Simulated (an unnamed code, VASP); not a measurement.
# Cross-check of WS2 between VASP and the unnamed code

Aim: how closely do two programs agree when they are given the same cell, functional and k mesh? Of the first pair: The structure shown is the start of the unnamed-code relaxation below; VASP solves that cell, so the two are compared at the walk's first step.

Program: the unnamed code. Level of theory: plane waves, with VASP 6.6.1 beside it; PBE with D3(BJ). Results are calculated unless marked as measured.

**1. Starting point**

It takes space group P6_3/mmc (No. 194, hexagonal). Conventional cell: a = 3.170 Å, b = 3.170 Å, c = 12.400 Å, α = 90.00°, β = 90.00°, γ = 120.00°. S has 3 W at 2.41 Å nearest. Nearest to W lie 6 S at 2.41 Å. Farther neighbours and most contacts between anions are not listed.

**2. The unnamed code: relaxation, PBE with D3(BJ)**

The unnamed code runs on its default PAW (the set named soft_2) files.

The two programs are compared at the cell with which this relaxation starts, whose forces are those of its first step.

Input file input.yaml:

```yaml
crystal:
  lattice:
    - [3.17, 0.0, 0.0]
    - [-1.585, 2.74530053, 0.0]
    - [0.0, 0.0, 12.4]
  atoms:
    - { symbol: S, position: [0.3333333333, 0.6666666667, 0.0] }
    - { symbol: W, position: [0.0, 0.0, 0.1266129032] }
    - { symbol: S, position: [0.3333333333, 0.6666666667, 0.2532258065] }
    - { symbol: S, position: [0.0, 0.0, 0.5] }
    - { symbol: W, position: [0.3333333333, 0.6666666667, 0.6266129032] }
    - { symbol: S, position: [0.0, 0.0, 0.7532258065] }
kpoints:
  mp_grid: { grid: [8, 8, 2] }
scf:
  occupations: { method: fixed }
  max_iter: 120
hamiltonian:
  xc: pbe
  dispersion: d3bj
output: {}
relax:
  f_tol: 0.01
  max_steps: 40
  cell: { fix: [a, b, angles] }
```

On the command line:

```bash
dft run input.yaml --threads 4 --pin off --max-ram 8192MiB --backend cpu --events-out ev --progress --plain --runs-dir out
```

Numbers of over 12 decimals in the logs are rounded to 6 here.

Output:

```text
Engine: dft, aarch64-unknown-linux-gnu
Pseudopotentials: kind: paw
Pseudopotential: S, paw, valence charge 6, recommended cutoff 420 eV (normal), S.paw
Pseudopotential: W, paw, valence charge 14, recommended cutoff 420 eV (normal), W.paw
Functional definition: PBE
  parameter kappa = 0.804
  parameter beta = 0.066725
  exchange = pbe_x(kappa = kappa, mu = beta*pi^2/3)
  correlation = pbe_c(beta = beta)
Crystal: 6 atoms, lattice volume = 107.912 Å³
Basis set: ecut = 420 eV, 2081 PW (Γ), exchange–correlation on 48×48×180 points (8 copies of the dense FFT grid, shifted against one another)
Bands: 32, of which v1, the nominal top of the filled ones, is band 26 counted from 1 (25 counted from 0)
Symmetry: 24 space group operations
Space group: P63/mmc (ITA 194), of the structure as read, at distance tolerance 4.8e-5 Å
k-points: 20 of 128
Non-local potential: S, projectors of the file, l = 0: 2, l = 1: 2, l = 2: 2
Non-local potential: W, projectors of the file, l = 0: 3, l = 1: 2, l = 2: 2, l = 3: 1
PAW form: soft (Blöchl's): semilocal exchange-correlation on the pseudo side does not see the compensation charge
PAW one-centre angular grid: S, 110 points (default); XC on 64 Gauss nodes
PAW one-centre angular grid: W, 590 points (default); XC on 64 Gauss nodes
Initial density: superposition of atomic densities (neutral atoms: chi_scale 0, normalization atom), corrected by the library's trained network
Initial wavefunctions: pseudopotential atomic-orbital guess
Functional: x = pbe(κ = 0.804, μ = 0.219515), c = pbe(β = 0.066725)
SCF iter   1: F=—  HF=-24385.295199 eV  |F-HF|=—  |Δ(HF+E_count)|=         —  Δρ=5.10e-3  dr2=1.40e-2  ethr=1.77e-3  ⟨swp⟩=5.0  Hψ=2569  notcnv=0  defer=56
preconditioner: auto → Resta (q_TF=auto, 2.416 Å⁻¹)  ε∞=7.5  [insulator: Δε(μ)=1.145 eV  Ē_g=8.396 eV  n_scr=26 (ndim 8)  ℏωp=21.4 eV  f_vac=0.018  ε∞_Penn≈7.5]
SCF iter   2: F=—  HF=-24385.300206 eV  |F-HF|=—  |Δ(HF+E_count)|=   5.01e-3  Δρ=2.76e-3  dr2=2.17e-3  ethr=2.68e-5  ⟨swp⟩=2.1  Hψ=1076  notcnv=0  defer=76
SCF iter   3: F=—  HF=-24385.304042 eV  |F-HF|=—  |Δ(HF+E_count)|=   3.84e-3  Δρ=1.14e-3  dr2=4.33e-4  ethr=4.18e-6  ⟨swp⟩=2.1  Hψ=938  notcnv=0  defer=78
SCF iter   4: F=—  HF=-24385.304854 eV  |F-HF|=—  |Δ(HF+E_count)|=   8.12e-4  Δρ=6.66e-5  dr2=6.68e-6  ethr=8.33e-7  ⟨swp⟩=2.0  Hψ=991  notcnv=0  defer=78
SCF iter   5: F=—  HF=-24385.304957 eV  |F-HF|=—  |Δ(HF+E_count)|=   1.02e-4  Δρ=1.57e-5  dr2=3.05e-7  ethr=1.28e-8  ⟨swp⟩=2.1  Hψ=932  notcnv=0  defer=26
SCF iter   6: F=-24385.304957 eV  HF=-24385.304957 eV  |F-HF|=2.44e-8  |Δ(HF+E_count)|=   1.26e-7  Δρ=5.09e-6  dr2=4.04e-8  ethr=1.92e-10  ⟨swp⟩=4.5  Hψ=2162  notcnv=0
SCF 1 converged in 6 iterations: F = -24385.304957 eV  dr2 = 4.04e-8
  greatest PAW one-centre occupation: 1.000 electrons in one spin orbital (limit 2), on the W atom at site 4 (counted from 0), in its partial waves of l = 0
relax step   1: F+E_penalty+E_count = -24385.30495681 eV  Δ(F+E_penalty+E_count) = +0.000e0 eV  max|allowed force component| = 3.837e-2 eV/Å  Δτ_max = 0.0000 Å  P = -1.297 GPa  Ω = 107.912 Å³  fix = [a, b, alpha, beta, gamma]  reactions: a -1.518, b -1.518 GPa  (6 SCF iters, dr2 threshold 1.00e-7 eV, accepted)
[...]
relax step   2: F+E_penalty+E_count = -24385.31138222 eV  Δ(F+E_penalty+E_count) = -6.425e-3 eV  max|allowed force component| = 7.599e-2 eV/Å  Δτ_max = 0.0567 Å  P = -0.996 GPa  Ω = 104.189 Å³  energy of the carried Pulay correction = +6.586e-4 eV  fix = [a, b, alpha, beta, gamma]  reactions: a -1.618, b -1.618 GPa  (6 SCF iters, dr2 threshold 6.00e-7 eV, accepted)
[...]
relax step   3: F+E_penalty+E_count = -24385.31498934 eV  Δ(F+E_penalty+E_count) = -3.607e-3 eV  max|allowed force component| = 2.551e-2 eV/Å  Δτ_max = 0.0263 Å  P = -0.930 GPa  Ω = 105.736 Å³  energy of the carried Pulay correction = +3.822e-4 eV  fix = [a, b, alpha, beta, gamma]  reactions: a -1.432, b -1.432 GPa  (6 SCF iters, dr2 threshold 3.61e-7 eV, accepted)
[...]
relax step   4: F+E_penalty+E_count = -24385.31520194 eV  Δ(F+E_penalty+E_count) = -2.126e-4 eV  max|allowed force component| = 1.043e-3 eV/Å  Δτ_max = 0.0043 Å  P = -0.997 GPa  Ω = 105.514 Å³  energy of the carried Pulay correction = +4.217e-4 eV  fix = [a, b, alpha, beta, gamma]  reactions: a -1.494, b -1.494 GPa  (5 SCF iters, dr2 threshold 4.07e-8 eV, accepted)
[...]
relax step   5: F+E_penalty+E_count = -24385.31478289 eV  Δ(F+E_penalty+E_count) = +4.190e-4 eV  max|allowed force component| = 1.153e-3 eV/Å  Δτ_max = 0.0000 Å  P = -0.998 GPa  Ω = 105.514 Å³  fix = [a, b, alpha, beta, gamma]  reactions: a -1.494, b -1.494 GPa  stress off target by 6.45e-3 GPa on what of the cell is left free  SCF on the basis re-selected at this cell (its energy is not comparable with the rows above)  (5 SCF iters)
basis re-selected at this cell: Δ(F+E_penalty+E_count) = +4.190e-4 eV, ΔP = -0.001 GPa vs the last step (what re-selecting the basis moved, of the pressure what is left beyond the Pulay correction that the steps carried, after the strain that the cell walked since its last selection, with what the two solves' SCF thresholds leave and, on support functions, any second-order correction that the steps lacked; it is no m [...]
SCF converged after 5 iterations
Free energy (F): -24385.314783 eV
Harris-Foulkes:  -24385.314783 eV  (|F-HF|=1.46e-11)
Internal energy: -24385.314783 eV  (E = F + TS)
E sigma→0 (E₀):  -24385.314783 eV
Fermi energy:    11.964761 eV
--- Per-component energies (eV) ---
  E_band       = -364.417472
  E_kinetic    = 1333.468810
  E_local      = -3366.237063  (includes V_loc(G=0)·N_el)
  E_nonlocal   = 114.783718
  E_hartree    = 1327.265611
  E_xc         = -924.793991
  E_vxc        = -830.757668  (∫ρ·V_xc dr)
  E_paw        = -19526.277304  (= ΣΔE_a)
  E_vpaw       = -270.206613  (= ΣTr[D̂ρ^β])
  E_aug_tail   = -0.000122  (compensation charges beyond the density's cutoff)
  E_ewald      = -3340.936516
  E_disp       = -2.587926  (pairwise vdW)
  E_smearing   = -0.000000  (= −TS)
  E_closure    = 0.000000  (closes the sum)
  Σ components = -24385.314783   (vs F -24385.314783, Δ=0.00e0)
--- Forces (eV/Å), atoms counted from 1 ---
  atom   1  S     -0.00000000     0.00000000    -0.00115337
  atom   2  W      0.00000000    -0.00000000     0.00000000
  atom   3  S      0.00000000     0.00000000     0.00115337
  atom   4  S     -0.00000000    -0.00000000    -0.00115337
  atom   5  W      0.00000000     0.00000000     0.00000000
  atom   6  S     -0.00000000    -0.00000000     0.00115337
  max |Σ_I F_I| component: 6.36e-18 eV/Å
--- Stress (GPa, compression-positive) ---
       -1.493777       0.000000       0.000000
        0.000000      -1.493777       0.000000
        0.000000       0.000000      -0.006450
  P = ⅓ Tr σ = -0.9980 GPa (-9.980 kbar)
--- Relaxed structure (4 steps of the walk, 4 accepted, 1 SCFs on fresh bases) ---
  F+E_penalty+E_count = -24385.31478289 eV   max|allowed force component| = 1.153e-3 eV/Å   (the final SCF, on the basis selected at the relaxed cell)
  cell:  # Å, volume = 105.5137 Å³
    - [3.170000, 0, 0.0]
    - [-1.585000, 2.745301, 0.0]
    - [0.0, 0.0, 12.124383]
  atoms:
    - { symbol: S, position: [0.333333, 0.666667, -0.00279657] }
    - { symbol: W, position: [9.25185853962003e-18, -5.08852219630634e-17, 0.126613] }
    - { symbol: S, position: [0.333333, 0.666667, 0.256022] }
    - { symbol: S, position: [9.25185853962003e-18, -5.08852219630634e-17, 0.497203] }
    - { symbol: W, position: [0.333333, 0.666667, 0.626613] }
    - { symbol: S, position: [9.25185853962003e-18, -5.08852219630634e-17, 0.756022] }
```

Elapsed: 5.7 s, on 4 threads of Arm Neoverse V1, shared host; peak memory 0.51 GiB.

**3. VASP: single point, PBE with D3(BJ), start cell, pair 1**

The same cell, functional and mesh now go to VASP, with its own data sets.

Lines of VASP's logs that name or quote its potential files are left out.

Input file INCAR:

```
SYSTEM = WS2
PREC = Accurate
ENCUT = 520
EDIFF = 1E-06
NELM = 120
ISMEAR = 0
SIGMA = 0.01
LREAL = .FALSE.
ALGO = Normal
GGA = PE
IVDW = 12
NBANDS = 24
LASPH = .TRUE.
LORBIT = 11
LWAVE = .FALSE.
LCHARG = .FALSE.
ISIF = 2
GGA_COMPAT = .FALSE.
EFERMI = MIDGAP
KPAR = 2
```

Input file POSCAR:

```
WS2
1.0
    3.1700000000      0.0000000000      0.0000000000
   -1.5850000000      2.7453010000      0.0000000000
    0.0000000000      0.0000000000     12.4000000000
S W
4 2
Direct
    0.3333332119      0.6666664238      0.0000000000
    0.3333332119      0.6666664238      0.2532258065
    0.0000000000      0.0000000000      0.5000000000
    0.0000000000      0.0000000000      0.7532258065
    0.0000000000      0.0000000000      0.1266129032
    0.3333332119      0.6666664238      0.6266129032
```

Input file KPOINTS:

```
Automatic mesh
0
Gamma
8 8 2
0 0 0
```

Potentials, in the order of the species: S and W (PBE family, release 64).

On the command line:

```bash
mpirun -np 2 vasp_std
```

Output:

```text
[banner, memory and clock lines left out]
running    2 mpi-ranks, on    1 nodes
 distrk:  each k-point on    1 cores,    2 groups
 distr:  one band on    1 cores,    1 groups

 POSCAR found type information on POSCAR S W
 POSCAR found :  2 types and       6 ions
 LDA part: xc-table for (Slater+PW92), standard interpolation
 POSCAR, INCAR and KPOINTS ok, starting setup
 FFT: planning ... GRIDC
 FFT: planning ... GRID_SOFT
 FFT: planning ... GRID
 WAVECAR not read
 entering main loop
       N       E                     dE             d eps       ncg     rms          rms(c)
DAV:   1     0.187685416040E+03    0.18769E+03   -0.16374E+04   960   0.133E+03
DAV:   2    -0.349339183214E+02   -0.22262E+03   -0.21395E+03  1288   0.283E+02
DAV:   3    -0.498958091689E+02   -0.14962E+02   -0.14849E+02  1296   0.716E+01
DAV:   4    -0.502261381282E+02   -0.33033E+00   -0.32951E+00  1304   0.118E+01
DAV:   5    -0.502358257238E+02   -0.96876E-02   -0.96821E-02  1336   0.179E+00    0.393E+01
DAV:   6    -0.477836896559E+02    0.24521E+01   -0.11595E+01  1392   0.168E+01    0.179E+01
DAV:   7    -0.474945785600E+02    0.28911E+00   -0.35189E+00  1288   0.107E+01    0.902E+00
DAV:   8    -0.473674448318E+02    0.12713E+00   -0.45603E-01  1352   0.428E+00    0.135E+00
DAV:   9    -0.473629244089E+02    0.45204E-02   -0.65430E-02  1296   0.140E+00    0.550E-01
DAV:  10    -0.473614754785E+02    0.14489E-02   -0.14716E-02  1360   0.696E-01    0.343E-01
DAV:  11    -0.473614746248E+02    0.85377E-06   -0.17295E-03  1328   0.251E-01    0.109E-01
DAV:  12    -0.473614979997E+02   -0.23375E-04   -0.41558E-04  1344   0.127E-01    0.548E-02
DAV:  13    -0.473615061548E+02   -0.81551E-05   -0.27420E-05  1264   0.316E-02    0.171E-02
DAV:  14    -0.473615057527E+02    0.40207E-06   -0.22842E-06  1048   0.839E-03
   1 F= -.49886228E+02 E0= -.49886228E+02  d E =0.000000E+00
```

(Continued in part 2 of 2.)

[Lines on the potential files, build, host, timing and source positions are cut from VASP's logs without a mark.]

[Logs are printed without paths, hosts, clocks, repeated set-up lines and the standing remarks that a program may print on its own settings, such as how far it seeks lower states.]

[Hosts, paths, dates, database ids (printed as entryN), source tags and the programs' standing remarks are cut or masked in the printed files.]

[VASP runs that did not converge can be left out without a line of their own.]
